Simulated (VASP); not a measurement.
VASP runs on ZrGe (space group Pnma) share one base input (PBEsol GGA, plane waves, VASP's PBE PAW potentials (set 64)) and change the settings named in each case.

**INCAR**
```
# general
SYSTEM   =  ZrGe
PREC     =  Accurate
ENCUT    =  300
LREAL    =  F
LASPH    =  T

# electronic loop
EDIFF    =  1E-6
NELM     =  100
ALGO     =  Normal
LMAXMIX  =  4

# smearing
ISMEAR   =  0
SIGMA    =  0.272

# functional
GGA      =  PS

# ions
ISIF     =  2

# output
LWAVE    =  F
LCHARG   =  F
```

KPOINTS:
```
K-points
0
gamma
  3 4 3
```

File POSCAR:
```
ZrGe
1
    7.0961300000     0.0000000000     0.0000000000
    0.0000000000     3.9151100000     0.0000000000
    0.0000000000     0.0000000000     5.4127500000
Zr Ge
4 4
Direct
  0.1760800000   0.2500000000   0.6308900000
  0.8239200000   0.7500000000   0.3691100000
  0.3239200000   0.7500000000   0.1308900000
  0.6760800000   0.2500000000   0.8691100000
  0.0483200000   0.2500000000   0.1521900000
  0.9516800000   0.7500000000   0.8478100000
  0.4516800000   0.7500000000   0.6521900000
  0.5483200000   0.2500000000   0.3478100000
```

POTCAR, in this order: Zr_sv Ge_d (PBE.64 set). Program: vasp_std.

| change | E(σ→0) (eV/atom) | pressure (GPa) | largest force (eV/Å) | −TS (eV) |
|---|---|---|---|---|
| base run | -7.9046 | -4.01 | 0.158 | -0.0838 |
| GGA removed, POTCAR Zr_sv Ge_d (LDA.64 set) | -8.1480 | -6.93 | 0.170 | -0.0862 |
| GGA_COMPAT = .FALSE., LNONCOLLINEAR = .TRUE., LSORBIT = .TRUE., MAGMOM = 0.0 0.0 0.0 0.0 0.0 0.0 0.0 0.0 0.0 0.0 0.0 0.0 0.0 0.0 0.0 0.0 0.0 0.0 0.0 0.0 0.0 0.0 0.0 0.0, program vasp_ncl | -7.9451 | -4.01 | 0.157 | -0.0828 |
| KPOINTS 2×3×3 Γ-centred mesh | -7.9040 | -4.02 | 0.115 | -0.0881 |
 Energies of different potentials or functionals have different zeros.  At 300 eV the pressure can carry a Pulay error.

Left out are runs that ran out of time, are held back, or changed the cell or the kind of run, fixed moments of cells without a moment, rows past the twelfth, gaps on odd meshes, pressures of charged cells and columns that move by less than the noise.

The structure comes from a computed database's ZrGe entry (Pnma); how it stands against other phases isn't given here. The cell was not relaxed at this level, forces remain on its atoms.
